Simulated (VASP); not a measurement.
# Cd2SeO: single point with r2SCAN

The system is Cd2SeO.

```xyz
4
Lattice="1.9576 1.1302 6.5472 -1.9576 1.1302 6.5472 0.0000 -2.2605 6.5472" Properties=species:S:1:pos:R:3 pbc="T T T"
O     0.0000    0.0000   -0.0331
Se    0.0000    0.0000    9.9117
Cd    0.0000    0.0000   12.5383
Cd    0.0000    0.0000    2.1351
```

The cell was built by a generator and needn't be a form met in nature.

The cell isn't the ideal one: uniaxial_z strain -0.7%.

* Program: VASP 6.6.1
* Task: single point
* Functional: r2SCAN
* Potentials or basis: VASP PAW PBE potentials, release 64 (O, Se, Cd)
* Cutoff: 520 eV
* k mesh: 8 × 8 × 8
* Occupations: fermi-dirac, width 0.02 eV
* Spin: no spin polarisation

```
Pressure               : 1.2 GPa
Largest force          : 0.073 eV/Å
Band gap on the k mesh : none (metal or under the smearing width)
```

Forces on the atoms (eV/Å):
```
O    0.000  0.000 -0.070
Se   0.000  0.000  0.018
Cd   0.000  0.000 -0.021
Cd   0.000  0.000  0.073
```

Stress tensor (GPa, compression positive):
```
0.92 0.00 0.00
0.00 0.92 0.00
0.00 0.00 1.64
```

Levels at points of the mesh, in eV from the Fermi level:
```csv
k point,band 15,band 16,band 17,band 18,band 19,band 20,band 21,band 22
"(0.00, 0.00, 0.00)",-2.07,-1.35,-0.84,-0.01,-0.01,4.01,6.63,7.82
"(0.50, 0.00, 0.00)",-2.92,-2.79,-2.70,-1.12,3.04,4.08,4.45,5.80
"(0.50, 0.50, 0.00)",-2.93,-2.77,-1.59,-0.97,2.10,3.57,4.66,5.60
"(0.50, 0.50, 0.50)",-2.03,-2.03,-0.06,-0.06,1.14,2.77,5.48,7.90
```

Run time: 22 min on 1 thread of Intel(R) Xeon(R) Platinum 8488C (Sapphire Rapids) (shared host), peak memory 0.51 GiB.

Caveat: the PAW data sets were made with another functional, which shifts forces and pressure a little.
